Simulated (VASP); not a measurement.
Input of a VASP 6.6.1 run:

File INCAR:

```
SYSTEM = AlSiCN
ALGO     = Normal         ! electronic algorithm
EDIFF    = 1E-7           ! SCF threshold, eV
EDIFFG   = -0.02          ! ionic threshold
ENCUT    = 600            ! plane-wave cutoff, eV
GGA      = PE             ! functional
IBRION   = 2              ! ionic algorithm
ISIF     = 3              ! what is computed and relaxed
ISMEAR   = 0              ! smearing method
KPAR     = 8            
LASPH    = .True.         ! aspherical terms in the spheres
LATTICE_CONSTRAINTS= .FALSE. .FALSE. .TRUE.
LCHARG   = .False.        ! write CHGCAR
LREAL    = .False.        ! projectors in reciprocal space
LWAVE    = .False.        ! write WAVECAR
NELM     = 100            ! most SCF steps
NSW      = 60             ! ionic steps
PREC     = Accurate       ! precision mode
SIGMA    = 0.05           ! smearing width, eV
```

File KPOINTS:

```
k-points
0
Gamma
  7 4 2
  0 0 0
```

POSCAR

```
AlSiCN
1.0
    3.1022835425      0.0000000000      0.0000000000
    0.0000000000      5.0256993388      0.0000000000
    0.0000000000      0.0000000000     10.7469888022
Al N Si C
4 4 4 4
Direct
    0.0000000000      0.0000000000      0.1685223763
    0.5000000000      0.0000000000      0.4213059406
    0.5000000000      0.5000000000      0.0842611881
    0.0000000000      0.5000000000      0.3370447525
    0.0000000000      0.6220000000      0.1685223763
    0.5000000000      0.6220000000      0.4213059406
    0.5000000000      0.1220000000      0.0842611881
    0.0000000000      0.1220000000      0.3370447525
    0.0000000000      0.0000000000      0.6703780858
    0.5000000000      0.0000000000      0.9175945215
    0.5000000000      0.5000000000      0.5879726073
    0.0000000000      0.5000000000      0.8351890429
    0.0000000000      0.6220000000      0.6703780858
    0.5000000000      0.6220000000      0.9175945215
    0.5000000000      0.1220000000      0.5879726073
    0.0000000000      0.1220000000      0.8351890429
```

Potentials or basis: VASP PAW PBE potentials, release 64 (Al, N, Si, C).

Run with:

```console
$ cat potpaw_PBE.64/Al/POTCAR potpaw_PBE.64/N/POTCAR potpaw_PBE.64/Si/POTCAR potpaw_PBE.64/C/POTCAR > POTCAR
$ mpirun -np 8 vasp_std > vasp.out
```

Q: Predict the band gap on the k mesh.

A: 3.03 eV, indirect (least direct gap 3.29 eV).

Q: Estimate the relaxed cell.

A: a = 3.102 Å, b = 5.026 Å, c = 10.785 Å, α = 90.00°, β = 90.00°, γ = 90.00°.

Stress tensor (GPa, compression positive):
```
 0.69  0.00  0.00
 0.00  2.96  0.00
 0.00  0.00 -0.02
```

As with any semilocal functional, this PBE gap is likely too small.

Run time: the PBE cell relaxation behind this (16 atoms in its input) took 6.2 min (wall time) on 8 MPI ranks of Intel Xeon Platinum 8488C (Sapphire Rapids). The host was shared with other jobs.
